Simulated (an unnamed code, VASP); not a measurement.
# Cu (Cu(331) slab): VASP beside the unnamed code, part 2 of 3

Wanted: the spread between two codes on one cell, functional and k mesh. Of the first pair: The structure shown is the start of the unnamed-code relaxation below; VASP solves that cell, so the two are compared at the walk's first step.

VASP 6.6.1 and the unnamed code.

So far: Set-up; the unnamed code: relaxation, PBE.

## (3) VASP: single point, PBE, start cell, pair 1

Level of this step: PBE; plane waves and PAW (Cu) (VASP).

The same cell, functional, mesh and smearing now go to VASP, with its own data sets.

Lines of VASP's logs that name or quote its potential files are left out.

File INCAR:

```
SYSTEM = Cu
PREC = Accurate
ENCUT = 520
EDIFF = 1E-06
NELM = 120
ISMEAR = -1
SIGMA = 0.1
LREAL = .FALSE.
ALGO = Normal
GGA = PE
NBANDS = 192
LASPH = .TRUE.
LORBIT = 11
LWAVE = .FALSE.
LCHARG = .FALSE.
ISIF = 2
GGA_COMPAT = .FALSE.
KPAR = 4
```

File POSCAR:

```
Cu
1.0
    5.1406700000      0.0000000000      0.0000000000
    1.2851700000      5.6019100000      0.0000000000
    0.0000000000      0.0000000000     26.6749700000
Cu
30
Direct
    0.1842160565      0.2631535886      0.2811587042
    0.0263170286      0.8947426358      0.3124183457
    0.3684241856      0.5263147246      0.3436892337
    0.2105330246      0.1578859209      0.3749488753
    0.0526362281      0.7894660427      0.4062085168
    0.3947411537      0.4210470571      0.4374681584
    0.2368477614      0.0526271789      0.4687390464
    0.0789509648      0.6842073006      0.4999986879
    0.4210541682      0.3157874224      0.5312583294
    0.2631607759      0.9473675442      0.5625292174
    0.1052657015      0.5789485585      0.5937888590
    0.4473689049      0.2105286803      0.6250485005
    0.2894777440      0.8420998766      0.6563081420
    0.1315849010      0.4736719654      0.6875790300
    0.4736858730      0.1052610126      0.7188386716
    0.6842160565      0.2631535886      0.2811587042
    0.5263170286      0.8947426358      0.3124183457
    0.8684241856      0.5263147246      0.3436892337
    0.7105330246      0.1578859209      0.3749488753
    0.5526362281      0.7894660427      0.4062085168
    0.8947411537      0.4210470571      0.4374681584
    0.7368477614      0.0526271789      0.4687390464
    0.5789509648      0.6842073006      0.4999986879
    0.9210541682      0.3157874224      0.5312583294
    0.7631607759      0.9473675442      0.5625292174
    0.6052657015      0.5789485585      0.5937888590
    0.9473689050      0.2105286803      0.6250485005
    0.7894777440      0.8420998766      0.6563081420
    0.6315849010      0.4736719654      0.6875790300
    0.9736858730      0.1052610126      0.7188386716
```

File KPOINTS:

```
Automatic mesh
0
Gamma
5 4 1
0 0 0
```

The projector-augmented-wave data sets are Cu (PBE family, release 64).

Started as:

```sh
$ mpirun -np 4 vasp_std
```

Numbers of over 12 decimals in the logs are rounded to 6 here.

What it wrote:

```text
[banner, memory and clock lines left out]
running    4 mpi-ranks, on    1 nodes
 distrk:  each k-point on    1 cores,    4 groups
 distr:  one band on    1 cores,    1 groups

 POSCAR found type information on POSCAR Cu
 POSCAR found :  1 types and      30 ions
|                                                                             |
|               ----> ADVICE to this user running VASP <----                  |
|                                                                             |
|     You have a (more or less) 'large supercell' and for larger cells it     |
|     might be more efficient to use real-space projection operators.         |
|     Therefore, try LREAL= Auto in the INCAR file.                           |
|     Mind: For very accurate calculation, you might also keep the            |
|     reciprocal projection scheme (i.e. LREAL=.FALSE.).                      |
|                                                                             |

 LDA part: xc-table for (Slater+PW92), standard interpolation
 POSCAR, INCAR and KPOINTS ok, starting setup
 FFT: planning ... GRIDC
 FFT: planning ... GRID_SOFT
 FFT: planning ... GRID
 WAVECAR not read
 entering main loop
       N       E                     dE             d eps       ncg     rms          rms(c)
DAV:   1     0.332562886909E+04    0.33256E+04   -0.14208E+05  4224   0.240E+03
DAV:   2     0.407693904410E+03   -0.29179E+04   -0.28384E+04  4224   0.527E+02
DAV:   3    -0.965384903449E+02   -0.50423E+03   -0.46969E+03  4224   0.254E+02
DAV:   4    -0.130068536547E+03   -0.33530E+02   -0.31825E+02  4592   0.877E+01
DAV:   5    -0.131157787159E+03   -0.10893E+01   -0.10764E+01  4928   0.143E+01    0.402E+01
DAV:   6    -0.117418229279E+03    0.13740E+02   -0.31099E+02  4624   0.133E+02    0.216E+01
DAV:   7    -0.106357937693E+03    0.11060E+02   -0.54617E+01  4904   0.729E+01    0.558E+00
DAV:   8    -0.106618883469E+03   -0.26095E+00   -0.10364E+01  4952   0.473E+01    0.251E+00
DAV:   9    -0.106692112289E+03   -0.73229E-01   -0.30131E+00  5128   0.168E+01    0.349E+00
DAV:  10    -0.106628587885E+03    0.63524E-01   -0.75000E-01  4648   0.159E+01    0.272E+00
DAV:  11    -0.106482724320E+03    0.14586E+00   -0.35118E-01  5232   0.915E+00    0.317E-01
DAV:  12    -0.106500877553E+03   -0.18153E-01   -0.21689E-01  4808   0.317E+00    0.567E-01
DAV:  13    -0.106498328884E+03    0.25487E-02   -0.19081E-02  4544   0.161E+00    0.437E-01
DAV:  14    -0.106496700902E+03    0.16280E-02   -0.68083E-02  4784   0.193E+00    0.443E-01
[...]
DAV:  23    -0.106493212922E+03   -0.38306E-04   -0.66417E-06  4512   0.297E-02    0.760E-03
DAV:  24    -0.106493273319E+03   -0.60397E-04   -0.18873E-05  4976   0.337E-02    0.519E-03
DAV:  25    -0.106493289615E+03   -0.16296E-04   -0.25615E-06  2896   0.177E-02    0.348E-03
DAV:  26    -0.106493319703E+03   -0.30088E-04   -0.23468E-06  2800   0.165E-02    0.163E-03
DAV:  27    -0.106493344793E+03   -0.25090E-04   -0.12724E-06  2760   0.956E-03    0.911E-04
DAV:  28    -0.106493358063E+03   -0.13270E-04   -0.72205E-07  2712   0.542E-03    0.608E-04
DAV:  29    -0.106493362882E+03   -0.48194E-05   -0.33771E-07  2656   0.345E-03    0.377E-04
DAV:  30    -0.106493363317E+03   -0.43501E-06   -0.11307E-07  2696   0.292E-03
   1 F= -.10649336E+03 E0= -.10634062E+03  d E =-.305492E+00
```

OUTCAR, selected parts (step 3):

```text
ion  position               nearest neighbor table
   1  0.184  0.263  0.281-  17 2.57   2 2.57  16 2.57  16 2.57   4 2.57   3 2.57  18 2.57
   2  0.026  0.895  0.312-  16 2.57   1 2.57  17 2.57  17 2.57  19 2.57   4 2.57   5 2.57  18 2.57
                             3 2.57
   3  0.368  0.526  0.344-   6 2.57   5 2.57  20 2.57  18 2.57  18 2.57   4 2.57  19 2.57   1 2.57
                            17 2.57   2 2.57  16 2.57
   4  0.211  0.158  0.375-   6 2.57  21 2.57  20 2.57   5 2.57  19 2.57  19 2.57   3 2.57  18 2.57
                            17 2.57   2 2.57   7 2.57   1 2.57
   5  0.053  0.789  0.406-   3 2.57  18 2.57  19 2.57  21 2.57   6 2.57   4 2.57  20 2.57  20 2.57
                             8 2.57   2 2.57  22 2.57   7 2.57
   6  0.395  0.421  0.437-   3 2.57   4 2.57  19 2.57  20 2.57   5 2.57  21 2.57  21 2.57   7 2.57
                             9 2.57  22 2.57  23 2.57   8 2.57
   7  0.237  0.053  0.469-   9 2.57  24 2.57  23 2.57   8 2.57  22 2.57  22 2.57   6 2.57   4 2.57
                            10 2.57  21 2.57  20 2.57   5 2.57
   8  0.079  0.684  0.500-   9 2.57  22 2.57  24 2.57   7 2.57  23 2.57  23 2.57  11 2.57   5 2.57
                            21 2.57   6 2.57  10 2.57  25 2.57
   9  0.421  0.316  0.531-   7 2.57  22 2.57   8 2.57  23 2.57  24 2.57  24 2.57  10 2.57  12 2.57
                             6 2.57  25 2.57  11 2.57  26 2.57
  10  0.263  0.947  0.563-  13 2.57  12 2.57  27 2.57  11 2.57  26 2.57  25 2.57  25 2.57   9 2.57
                             7 2.57  24 2.57   8 2.57  23 2.57
  11  0.105  0.579  0.594-  28 2.57  13 2.57  12 2.57  10 2.57  25 2.57  27 2.57  26 2.57  26 2.57
                             8 2.57  14 2.57   9 2.57  24 2.57
  12  0.447  0.211  0.625-  10 2.57  25 2.57  11 2.57  26 2.57  27 2.57  27 2.57  13 2.57  28 2.57
                            14 2.57  29 2.57   9 2.57  15 2.57
  13  0.289  0.842  0.656-  10 2.57  26 2.57  11 2.57  28 2.57  28 2.57  12 2.57  27 2.57  15 2.57
                            14 2.57  29 2.57  30 2.57
  14  0.132  0.474  0.688-  15 2.57  30 2.57  29 2.57  29 2.57  12 2.57  27 2.57  11 2.57  13 2.57
                            28 2.57
  15  0.474  0.105  0.719-  14 2.57  29 2.57  30 2.57  30 2.57  12 2.57  13 2.57  28 2.57
  16  0.684  0.263  0.281-   2 2.57  17 2.57   1 2.57   1 2.57  19 2.57  18 2.57   3 2.57
  17  0.526  0.895  0.312-   1 2.57  16 2.57   2 2.57   2 2.57   4 2.57  19 2.57  20 2.57   3 2.57
                            18 2.57
  18  0.868  0.526  0.344-  21 2.57  20 2.57   5 2.57   3 2.57   3 2.57  19 2.57   4 2.57  16 2.57
                             2 2.57  17 2.57   1 2.57
  19  0.711  0.158  0.375-  21 2.57   6 2.57   5 2.57  20 2.57   4 2.57   4 2.57  18 2.57   3 2.57
                             2 2.57  17 2.57  22 2.57  16 2.57
  20  0.553  0.789  0.406-  18 2.57   3 2.57   4 2.57   6 2.57  21 2.57  19 2.57   5 2.57   5 2.57
                            23 2.57  17 2.57   7 2.57  22 2.57
  21  0.895  0.421  0.437-  18 2.57  19 2.57   4 2.57   5 2.57  20 2.57   6 2.57   6 2.57  22 2.57
                            24 2.57   7 2.57   8 2.57  23 2.57
  22  0.737  0.053  0.469-  24 2.57   9 2.57   8 2.57  23 2.57   7 2.57   7 2.57  21 2.57  19 2.57
                            25 2.57   6 2.57   5 2.57  20 2.57
  23  0.579  0.684  0.500-  24 2.57   7 2.57   9 2.57  22 2.57   8 2.57   8 2.57  26 2.57  20 2.57
                             6 2.57  21 2.57  25 2.57  10 2.57
  24  0.921  0.316  0.531-  22 2.57   7 2.57  23 2.57   8 2.57   9 2.57   9 2.57  25 2.57  27 2.57
                            21 2.57  10 2.57  26 2.57  11 2.57
  25  0.763  0.947  0.563-  28 2.57  27 2.57  12 2.57  26 2.57  11 2.57  10 2.57  10 2.57  24 2.57
                            22 2.57   9 2.57  23 2.57   8 2.57
  26  0.605  0.579  0.594-  13 2.57  28 2.57  27 2.57  25 2.57  10 2.57  12 2.57  11 2.57  11 2.57
                            23 2.57  29 2.57  24 2.57   9 2.57
  27  0.947  0.211  0.625-  25 2.57  10 2.57  26 2.57  11 2.57  12 2.57  12 2.57  28 2.57  13 2.57
                            29 2.57  14 2.57  24 2.57  30 2.57
  28  0.789  0.842  0.656-  25 2.57  11 2.57  26 2.57  13 2.57  13 2.57  27 2.57  12 2.57  30 2.57
                            29 2.57  14 2.57  15 2.57
  29  0.632  0.474  0.688-  30 2.57  15 2.57  14 2.57  14 2.57  27 2.57  12 2.57  26 2.57  28 2.57
                            13 2.57
  30  0.974  0.105  0.719-  29 2.57  14 2.57  15 2.57  15 2.57  27 2.57  28 2.57  13 2.57

  LATTYP: Found a simple monoclinic cell.
 ALAT       =     5.1406700000
 B/A-ratio  =     5.1890064914
 C/A-ratio  =     1.1180331006
 COS(beta)  =    -0.2236074104

 Subroutine GETGRP returns: Found  2 space group operations
 (whereof  1 operations were pure point group operations)

The static configuration has the point symmetry C_1 .
 The point group associated with its full space group is S_2 .

 Found     11 irreducible k-points:

   k-points           NKPTS =     11   k-points in BZ     NKDIM =     11   number of bands    NBANDS=    192

   dimension x,y,z NGX =    40 NGY =   48 NGZ =  200
   dimension x,y,z NGXF=    80 NGYF=   96 NGZF=  400

   ENCUT  =  520.0 eV  38.22 Ry    6.18 a.u.   9.56 10.69 49.60*2*pi/ulx,y,z

   NELECT =     330.0000    total number of electrons

 k-points in reciprocal lattice and weights: Automatic mesh
   0.00000000  0.00000000  0.00000000       0.050
   0.20000000  0.00000000  0.00000000       0.100
   0.40000000 -0.00000000  0.00000000       0.100
   0.00000000  0.25000000  0.00000000       0.100
   0.20000000  0.25000000  0.00000000       0.100
   0.40000000  0.25000000  0.00000000       0.100
  -0.40000000  0.25000000  0.00000000       0.100
  -0.20000000  0.25000000  0.00000000       0.100
   0.00000000  0.50000000  0.00000000       0.050
   0.20000000  0.50000000  0.00000000       0.100
   0.40000000  0.50000000  0.00000000       0.100

 average (electrostatic) potential at core
       1 -69.6495       2 -69.8385       3 -70.0619       4 -70.1022       5 -70.1224
       6 -70.1133       7 -70.1061       8 -70.1115       9 -70.1043      10 -70.1095
      11 -70.1168      12 -70.0948      13 -70.0525      14 -69.8274      15 -69.6373
      16 -69.6495      17 -69.8385      18 -70.0619      19 -70.1022      20 -70.1224
      21 -70.1133      22 -70.1061      23 -70.1115      24 -70.1043      25 -70.1095
      26 -70.1168      27 -70.0948      28 -70.0525      29 -69.8274      30 -69.6373

 E-fermi :   1.1470

 k-point     1 :       0.0000    0.0000    0.0000
  band No.  band energies     occupation
    ...
    162       0.6957      1.97830
    163       0.7935      1.94336
    164       0.9046      1.83736
    165       0.9080      1.83215
    166       1.2467      0.53902
    167       1.2683      0.45844
    168       1.3387      0.25637
    169       1.7976      0.00298
    170       1.8108      0.00261
    171       1.8898      0.00119
    ...

 k-point     2 :       0.2000    0.0000    0.0000
  band No.  band energies     occupation
    ...
    163       0.6558      1.98539
    164       0.7674      1.95605
    165       0.7742      1.95307
    166       0.9156      1.82001
    167       1.2560      0.50307
    168       1.4962      0.05909
    169       1.7121      0.00701
    170       1.9412      0.00071
    171       2.2225      0.00004
    172       2.4529      0.00000
    ...

 k-point     3 :       0.4000   -0.0000    0.0000
  band No.  band energies     occupation
    ...
    161       0.4338      1.99840
    162       0.5718      1.99367
    163       0.8227      1.92485
    164       0.9794      1.68473
    165       1.1922      0.77770
    166       1.3359      0.26277
    167       1.4179      0.12493
    168       1.8022      0.00285
    169       1.9322      0.00078
    170       2.2055      0.00005
    ...

  Total       -5.2467209     -8.5165781     -4.3204181      0.0196663     -0.3061850      0.0263801
  in kB      -10.9430593    -17.7629839     -9.0110743      0.0410180     -0.6386085      0.0550208
  external PRESSURE =     -12.5723725 kB  Pullay stress =       0.0000000 kB

  energy-cutoff  :      520.00
  volume of cell :      768.17
      direct lattice vectors                 reciprocal lattice vectors
     5.140670000  0.000000000  0.000000000     0.194527173 -0.044627723  0.000000000
     1.285170000  5.601910000  0.000000000     0.000000000  0.178510544  0.000000000
     0.000000000  0.000000000 26.674970000     0.000000000  0.000000000  0.037488327

 POSITION                                       TOTAL-FORCE (eV/Angst)
 -----------------------------------------------------------------------------------
      1.28519      1.47416      7.49990         0.000453     -0.062914      0.460530
      1.28518      5.01227      8.33375         0.001799      0.024064     -0.043989
      2.57035      2.94837      9.16790        -0.000378      0.089622     -0.302342
      1.28519      0.88446     10.00175        -0.001680      0.015201     -0.057501
      1.28518      4.42252     10.83560        -0.004147     -0.028295      0.000631
      2.57035      2.35867     11.66945         0.000093     -0.012032      0.007479
      1.28519      0.29481     12.50360         0.000170     -0.013249     -0.005581
      1.28518      3.83287     13.33745         0.000000      0.000000      0.000000
      2.57034      1.76901     14.17130        -0.000170      0.013249      0.005581
      2.57035      5.30707     15.00545        -0.000093      0.012032     -0.007479
      1.28518      3.24322     15.83930         0.004147      0.028295     -0.000631
      2.57034      1.17936     16.67315         0.001680     -0.015201      0.057501
      2.57035      4.71737     17.50700         0.000378     -0.089622      0.302342
      1.28518      2.65347     18.34115        -0.001799     -0.024064      0.043989
      2.57034      0.58966     19.17500        -0.000453      0.062914     -0.460530
      3.85553      1.47416      7.49990         0.000453     -0.062914      0.460530
      3.85552      5.01227      8.33375         0.001799      0.024064     -0.043989
      5.14069      2.94837      9.16790        -0.000378      0.089622     -0.302342
      3.85553      0.88446     10.00175        -0.001680      0.015201     -0.057501
      3.85552      4.42252     10.83560        -0.004147     -0.028295      0.000631
      5.14069      2.35867     11.66945         0.000093     -0.012032      0.007479
      3.85553      0.29481     12.50360         0.000170     -0.013249     -0.005581
      3.85552      3.83287     13.33745         0.000000      0.000000      0.000000
      5.14068      1.76901     14.17130        -0.000170      0.013249      0.005581
      5.14069      5.30707     15.00545        -0.000093      0.012032     -0.007479
      3.85552      3.24322     15.83930         0.004147      0.028295     -0.000631
      5.14068      1.17936     16.67315         0.001680     -0.015201      0.057501
      5.14069      4.71737     17.50700         0.000378     -0.089622      0.302342
      3.85552      2.65347     18.34115        -0.001799     -0.024064      0.043989
      5.14068      0.58966     19.17500        -0.000453      0.062914     -0.460530
 -----------------------------------------------------------------------------------
    total drift:                               -0.000290      0.003336      0.476457

  FREE ENERGIE OF THE ION-ELECTRON SYSTEM (eV)
  ---------------------------------------------------
  free  energy   TOTEN  =      -106.4933633173 eV

  energy  without entropy=     -106.1878712655  energy(sigma->0) =     -106.34061729

 total charge
# of ion       s       p       d       tot
------------------------------------------
    1        0.441   0.215   9.218   9.874
    2        0.437   0.281   9.192   9.909
    3        0.443   0.346   9.169   9.958
    4        0.438   0.361   9.181   9.980
    5        0.440   0.369   9.173   9.982
    6        0.440   0.371   9.172   9.983
    7        0.441   0.371   9.171   9.984
    8        0.441   0.372   9.170   9.983
    9        0.441   0.371   9.171   9.984
   10        0.440   0.371   9.172   9.983
   11        0.440   0.369   9.173   9.982
   12        0.438   0.361   9.181   9.980
   13        0.443   0.346   9.169   9.958
   14        0.437   0.281   9.192   9.909
   15        0.441   0.215   9.218   9.874
   16        0.441   0.215   9.218   9.874
   17        0.437   0.281   9.192   9.909
   18        0.443   0.346   9.169   9.958
   19        0.438   0.361   9.181   9.980
   20        0.440   0.369   9.173   9.982
   21        0.440   0.371   9.172   9.983
   22        0.441   0.371   9.171   9.984
   23        0.441   0.372   9.170   9.983
   24        0.441   0.371   9.171   9.984
   25        0.440   0.371   9.172   9.983
   26        0.440   0.369   9.173   9.982
   27        0.438   0.361   9.181   9.980
   28        0.443   0.346   9.169   9.958
   29        0.437   0.281   9.192   9.909
   30        0.441   0.215   9.218   9.874
--------------------------------------------------
tot         13.203   9.999 275.444 298.646

[... 3 further parts left out ...]
```

## (4) Side by side

Known differences besides the potentials themselves: the data sets hold 570 valence electrons in the unnamed code (on its default PAW (the set named soft_2) files) and 330 in VASP; the cutoff is 420 eV in the unnamed code and 520 eV in VASP. Total energies have different zeros and are not compared.

Forces on 7 of the 30 atoms, those with the largest forces and the largest differences (eV/Å; atoms numbered as in POSCAR):

```tsv
atom	unnamed code x, y, z	VASP x, y, z
Cu1	0.000, -0.072, 0.490	0.000, -0.063, 0.461
Cu13	0.000, -0.092, 0.302	0.000, -0.090, 0.302
Cu15	0.000, 0.072, -0.490	0.000, 0.063, -0.461
Cu16	0.000, -0.072, 0.490	0.000, -0.063, 0.461
Cu18	0.000, 0.092, -0.302	0.000, 0.090, -0.302
Cu28	0.000, -0.092, 0.302	0.000, -0.090, 0.302
Cu30	0.000, 0.072, -0.490	0.000, 0.063, -0.461
```

The forces differ by 7.5 meV/Å r.m.s., which is 6.3 % of the r.m.s. force of 0.120 eV/Å (both taken over all components). Where the cell holds vacuum, a pressure given here is an average over it and none of the material.

## (5) the unnamed code: relaxation, PBE

This run makes the geometry at which the two programs are then compared.

The structure compared here is the end of the unnamed-code relaxation.

This is the run of step 2 again, met here at its other cell.

[end of part 2 of 3]

[Lines on the potential files, build, host, timing and source positions are cut from VASP's logs without a mark.]

[Logs are printed without paths, hosts, clocks, repeated set-up lines and the standing remarks that a program may print on its own settings, such as how far it seeks lower states.]

[Hosts, paths, dates, database ids (printed as entryN), source tags and the programs' standing remarks are cut or masked in the printed files.]

[VASP runs that did not converge can be left out without a line of their own.]
